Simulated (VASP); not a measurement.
Consider the following.

```xyz
3
Lattice="1.4942 -2.5881 0.0000 1.4942 2.5881 0.0000 0.0000 0.0000 3.2706" Properties=species:S:1:pos:R:3 pbc="T T T"
Al     0.0000     0.0000     3.2706
B      1.4942     0.8627     1.6353
B      1.4942    -0.8627     1.6353
```

These are r2SCAN meta-GGA, VASP's PBE PAW potentials (set 64) (plane waves; VASP 6.6.1) values and carry that method's errors. Numerical set-up: 650 eV cut-off, 11×11×9 Γ-centred mesh, first-order Methfessel-Paxton smearing of 0.10 eV, potentials Al B.

Finite-difference elastic constants of metals are sensitive to mesh and smearing; shear constants can be off by tens of GPa.

Task: Give the elastic stiffness tensor with the ions relaxed (GPa, in the frame of the cell).

Result: 
```csv
,xx,yy,zz,yz,xz,xy
xx,623,112,-46.9,0.0,0.0,0.0
yy,112,623,-46.9,0.0,0.0,0.0
zz,-46.9,-46.9,498,0.0,0.0,0.0
yz,0.0,0.0,0.0,26.5,0.0,0.0
xz,0.0,0.0,0.0,0.0,26.5,0.0
xy,0.0,0.0,0.0,0.0,0.0,256
```

Task: Predict the Hill bulk modulus, Hill shear modulus, Young's modulus, Poisson's ratio.

Result: 
```yaml
hill_bulk_modulus: 193 GPa
hill_shear_modulus: 117 GPa
Young's modulus: 293 GPa
Poisson's ratio: 0.247
```

The compound is AlB2 in the AlB2 type structure. It was relaxed first. The electron count is odd and the run is not spin-polarised, which forces a metal.
